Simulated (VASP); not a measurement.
# 1T-ZrS2 monolayer and its bilayer, part 2 of 2

What are the lattice, gap and band positions of 1T-ZrS2 monolayer, and what does a second sheet change?

VASP 6.6.1, plane waves and PAW; the level of theory is named at each step.

So far. Step 12 (A rigid stacking): Energy at zero smearing: -44.57202 eV.

**13. Relaxing the bilayer**

The lowest stacking relaxes at the monolayer's lattice.

File INCAR:

```
SYSTEM = ZrS2
PREC = Normal
ENCUT = 350
EDIFF = 1E-06
NELM = 120
ISMEAR = 0
SIGMA = 0.03
LREAL = .FALSE.
ALGO = Fast
GGA = PE
IVDW = 12
NBANDS = 30
LASPH = .TRUE.
LORBIT = 11
LWAVE = .FALSE.
LCHARG = .FALSE.
KPAR = 4
IBRION = 2
NSW = 50
ISIF = 2
EDIFFG = -0.015
POTIM = 0.4
MAXMIX = 40
IDIPOL = 3
LDIPOL = .TRUE.
DIPOL = 0.5 0.5 0.5
```

File POSCAR:

```
ZrS2
1.0
    3.6424902635      0.0000000000      0.0000000000
   -1.8212451317      3.1544891012      0.0000000000
    0.0000000000      0.0000000000     25.9492749216
Zr S
2 4
Direct
    0.0000000000      0.0000000000      0.3839151100
    0.0000000000      0.0000000000      0.6160848900
    0.3333333300      0.6666666700      0.3275621400
    0.6666666700      0.3333333300      0.4402680800
    0.3333333300      0.6666666700      0.5597319200
    0.6666666700      0.3333333300      0.6724378600
```

File KPOINTS:

```
Automatic mesh
0
Gamma
9 9 1
0 0 0
```

The projector-augmented-wave data sets are Zr_sv and S (PBE family, release 64).

On the command line:

```
$ mpirun -np 4 vasp_std
```

The job ended after 3.9 min (4 MPI ranks of AMD EPYC 7R43, shared host; peak memory 0.87 GiB).

Step by step:

| step | energy less that of the first step (eV) | largest force (eV/Å) |
| --- | --- | --- |
| 1 | 0.0000 | 0.0493 |
| 2 | -0.0003 | 0.0451 |
| 3 | -0.0009 | 0.0733 |
| 4 | -0.0010 | 0.0977 |
| 5 | -0.0012 | 0.0971 |
| 6 | -0.0018 | 0.0930 |
| 7 | -0.0027 | 0.0899 |
| 8 | -0.0037 | 0.1041 |
| 9 | -0.0041 | 0.1014 |
| 10 | -0.0056 | 0.0926 |
| 11 | -0.0081 | 0.0742 |
| 12 | -0.0123 | 0.0380 |
| 13 | -0.0158 | 0.0684 |
| 14 | -0.0158 | 0.0635 |
| 15 | -0.0158 | 0.0662 |
| 16 | -0.0163 | 0.0287 |
| 17 | -0.0163 | 0.0317 |
| 18 | -0.0163 | 0.0293 |
| 19 | -0.0163 | 0.0319 |
| 20 | -0.0163 | 0.0121 |

The atoms that moved most (Å):

```
atom     dx     dy      dz  length
 Zr1  0.000  0.000   0.145   0.145
 Zr2  0.000  0.000  -0.145   0.145
  S6  0.000  0.000  -0.144   0.144
  S3  0.000  0.000   0.144   0.144
  S4  0.000  0.000   0.141   0.141
  S5  0.000  0.000  -0.141   0.141
```

Final coordinates:

```cif
data_structure
_symmetry_space_group_name_H-M 'P 1'
_symmetry_Int_Tables_number 1
_cell_length_a 3.6425
_cell_length_b 3.6425
_cell_length_c 25.9493
_cell_angle_alpha 90.000
_cell_angle_beta 90.000
_cell_angle_gamma 120.000
_cell_volume 298.16
loop_
_atom_site_label
_atom_site_type_symbol
_atom_site_fract_x
_atom_site_fract_y
_atom_site_fract_z
_atom_site_occupancy
Zr1 Zr 0.00000 0.00000 0.38949 1
Zr2 Zr 0.00000 0.00000 0.61051 1
S3 S 0.33333 0.66667 0.33311 1
S4 S 0.66667 0.33333 0.44570 1
S5 S 0.33333 0.66667 0.55430 1
S6 S 0.66667 0.33333 0.66689 1
```

This step gave:

```yaml
electronic_cycles: 199
free_energy_toten: -44.60 eV
fermi_energy: -1.131 eV
dipole_moment: 0, 0, 0 e·Å
gap_on_the_k_mesh: 1.034 eV
least_direct_gap_on_the_k_mesh: 1.645 eV
```

The run ended after 20 ionic steps, 0.016 eV below its first step, once the forces on the free atoms met EDIFFG = -0.015.

**14. Levels and bands of the bilayer**

The same static run as for one sheet shows what the neighbour does to the levels.

INCAR: that of step 13 with these lines changed.

```diff
@@ -17,8 +17,2 @@
 KPAR = 4
-IBRION = 2
-NSW = 50
-ISIF = 2
-EDIFFG = -0.015
-POTIM = 0.4
-MAXMIX = 40
 IDIPOL = 3
@@ -26 +20,4 @@
 DIPOL = 0.5 0.5 0.5
+LVHAR = .TRUE.
+LVACPOTAV = .TRUE.
+NEDOS = 1500
```

File POSCAR:

```
ZrS2
1.0
    3.6424902635      0.0000000000      0.0000000000
   -1.8212451317      3.1544891012      0.0000000000
    0.0000000000      0.0000000000     25.9492749216
Zr S
2 4
Direct
    0.0000000000      0.0000000000      0.3894910850
    0.0000000000      0.0000000000      0.6105089150
    0.3333333300      0.6666666700      0.3331096851
    0.6666666700      0.3333333300      0.4457013416
    0.3333333300      0.6666666700      0.5542986584
    0.6666666700      0.3333333300      0.6668903149
```

KPOINTS is that of step 13.

File KPOINTS_OPT:

```
Line mode
14
Line-mode
Reciprocal
  0.00000000   0.00000000   0.00000000 GAMMA
  0.50000000   0.00000000   0.00000000 M

  0.50000000   0.00000000   0.00000000 M
  0.33333333   0.33333333   0.00000000 K

  0.33333333   0.33333333   0.00000000 K
  0.00000000   0.00000000   0.00000000 GAMMA
```

On the command line:

```
$ mpirun -np 4 vasp_std
```

Wall time 57 s (4 MPI ranks); peak memory 0.95 GiB.

Numbers from this step:

```yaml
electronic_cycles: 30
fermi_energy: -1.221 eV
least_gap_on_mesh_and_path: 1.009 eV
least_direct_gap_on_mesh_and_path: 1.645 eV
vacuum_levels: 4.991, 4.991 eV
ionisation_potentials_of_the_upper_and_lower_face: 6.371, 6.371 eV
electron_affinities_of_the_upper_and_lower_face: 5.362, 5.362 eV
```

Electronic bands along the path, in eV, zero at the valence-band top; v1 is the highest filled band, c1 the lowest empty one:

```csv
point,v4,v3,v2,v1,c1,c2,c3,c4
Γ,-0.10,-0.10,0.00,0.00,1.65,1.65,1.67,1.67
0.54 of the way,-1.01,-0.86,-0.78,-0.41,1.37,1.42,2.90,2.95
M,-1.54,-1.06,-0.91,-0.88,1.01,1.11,3.43,3.44
0.54 of the way,-2.05,-1.79,-1.39,-1.18,1.78,1.93,3.32,3.33
K,-1.82,-1.80,-1.80,-1.46,2.39,2.46,3.03,3.03
0.54 of the way,-1.46,-1.43,-0.58,-0.43,1.99,2.09,2.23,2.37
Γ,-0.10,-0.10,0.00,0.00,1.65,1.65,1.67,1.67
```

Of the projections kept (Zr, S), the largest for each band there; the rest of the weight can lie on other orbitals:

```
point      v4      v3      v2      v1       c1       c2       c3       c4
    Γ  S 0.98  S 0.98  S 0.98  S 0.98  Zr 0.98  Zr 0.98  Zr 0.98  Zr 0.98
    M  S 0.92  S 0.94  S 0.94  S 0.94  Zr 0.83  Zr 0.77  Zr 1.00  Zr 1.00
    K  S 0.91  S 0.72  S 0.72  S 0.92  Zr 0.97  Zr 0.97  Zr 0.82  Zr 0.82
    Γ  S 0.98  S 0.98  S 0.98  S 0.98  Zr 0.98  Zr 0.98  Zr 0.98  Zr 0.98
```

Zero at the Fermi level. Table of planar average of the electrostatic potential by height:

height (Å), planar average of the electrostatic potential (eV) and a bar from the least value:
```
      0.0        6.2 ##############################
      0.5        6.2 ##############################
      1.0        6.2 ##############################
      1.5        6.2 ##############################
      2.0        6.2 ##############################
      2.5        6.2 ##############################
      3.0        6.2 ##############################
      3.5        6.2 ##############################
      4.0        6.2 ##############################
      4.5        6.2 ##############################
      5.0        6.2 ##############################
      5.5        6.2 ##############################
      6.0        6.2 ##############################
      6.5        6.2 ##############################
      7.0        6.0 ##############################
      7.5        5.1 ############################
      8.0        0.7 ######################
      8.5       -8.6 ########
      9.0       -8.2 ########
      9.5       -8.2 ########
     10.0      -13.7 
     10.5      -11.2 ####
     11.0       -6.8 ##########
     11.5       -9.9 ######
     12.0       -3.8 ###############
     12.5        4.0 ###########################
     13.0        5.2 #############################
     13.5        3.7 ##########################
     14.0       -4.8 #############
     14.5       -9.9 ######
     15.0       -6.8 ##########
     15.5      -11.8 ###
     16.0      -13.5 
     16.5       -7.6 #########
     17.0       -8.6 ########
     17.5       -8.0 #########
     18.0        1.6 #######################
     18.5        5.3 #############################
     19.0        6.0 ##############################
     19.5        6.2 ##############################
     20.0        6.2 ##############################
     20.5        6.2 ##############################
     21.0        6.2 ##############################
     21.5        6.2 ##############################
     22.0        6.2 ##############################
     22.5        6.2 ##############################
     23.0        6.2 ##############################
     23.5        6.2 ##############################
     24.0        6.2 ##############################
     24.5        6.2 ##############################
     25.0        6.2 ##############################
     25.5        6.2 ##############################
```

Density of states in the PAW spheres, an atom over height of the layer and energy from the Fermi level.

Ten even steps from '0' (0.00 states/eV) to '9' (0.97 states/eV), each cell a mean:
```
000000
000000
202202
404404
727727
837738
424424
989989
898898
654456
655556
235532
112211
000000
000000
000000
000000
000000
000000
000000
000000
000000
```
Columns: height of the layer (Å) from 8.6 to 17.3 (not evenly spaced); rows upwards: energy from the Fermi level (eV) from -7.9 to 0.5.

The map of layer states is cut here 0.5 eV above the Fermi level, so it leaves out the states above that.

The vacuum level lies 6.37 eV above the highest filled level at the upper face; both faces agree, as the slab has next to no dipole.

The program found no field-free point at its default tolerance, but its printed level agrees with the flat part of the planar average.

**15. Derived quantities**

This step: monolayer and bilayer, PBE + D3(BJ); plane waves and PAW (VASP 6.6.1).

Derived from the runs above.

This step gave:

```yaml
polarisability_per_area_of_the_slab_or_monolayer: 0.3770 Å
gap_with_spin_orbit: 1.036 eV
binding_energy: -24.22 meV/Å²
interlayer_gap: 2.818 Å
bilayer_gap: 1.009 eV
bilayer_level_below_vacuum: 6.371 eV
lattice_a: 3.642 Å
lattice_b: 3.642 Å
thickness: 2.925 Å
monolayer_gap: 1.079 eV
ionisation_potential_at_the_upper_face: 6.380 eV
```

VASP counts both for electrons: a positive EFIELD is a field along -c, and a positive dipole, in electrons times A, points along -c. Field, by row:

| EFIELD (eV/Å) | dipole along z of the monolayer (e Å) | energy change of the monolayer (eV) |
| --- | --- | --- |
| -0.1 | -0.03008 | -0.001505 |
| 0 | 0 | 0 |
| 0.1 | 0.03009 | -0.001505 |

Rigid sheets, 3.1 Å apart. Stackings, by row:

```
                              stacking  energy above the lowest (meV/Å²)
     same orientation, shift 0.00 0.00                                 0
turned by 180 degrees, shift 0.33 0.67                            0.8501
     same orientation, shift 0.67 0.33                             1.656
turned by 180 degrees, shift 0.00 0.00                             7.563
     same orientation, shift 0.33 0.67                             7.609
```

The polarisability is the slope of the dipole against the field, as a volume for each unit of area.

**16. Summary of results**

- lattice a: 3.64 Å
- monolayer gap: 1.08 eV
- gap with spin orbit: 1.04 eV
- binding energy: -24.2 meV/Å²
- interlayer gap: 2.82 Å
- bilayer gap: 1.01 eV
- polarisability per area of the slab or monolayer: 0.377 Å

The monolayer relaxes to a = 3.642 Å and has a gap of 1.08 eV (1.04 eV with spin-orbit coupling). The ionisation potential is 6.38 eV at both faces. Of 5 rigid stackings the lowest has the upper sheet in the same orientation and shifted by (0.00, 0.00) in cell vectors, and the highest lies 7.6 meV/Å² above it. Relaxed, the sheets lie 2.82 Å apart and bind by 24.2 meV/Å². The next stacking lies close, and only the lowest was relaxed, so the order could change. The second sheet narrows the gap, to 1.01 eV. All runs are without spin polarisation. The bilayer keeps the monolayer's lattice, and only high-symmetry stackings were tried. Semilocal gaps are too small. Levels against the vacuum, binding and the bilayer's gap are without spin-orbit coupling.

[Lines on the potential files, build, host, timing and source positions are cut from VASP's logs without a mark.]

[Logs are printed without paths, hosts, clocks, repeated set-up lines and the standing remarks that a program may print on its own settings, such as how far it seeks lower states.]

[Hosts, paths, dates, database ids (printed as entryN), source tags and the programs' standing remarks are cut or masked in the printed files.]

[Runs that stopped without an error message from VASP are left out.]

[In band tables of VASP the shares of atoms and orbitals are scaled to a sum of 1 inside the atoms' spheres.]
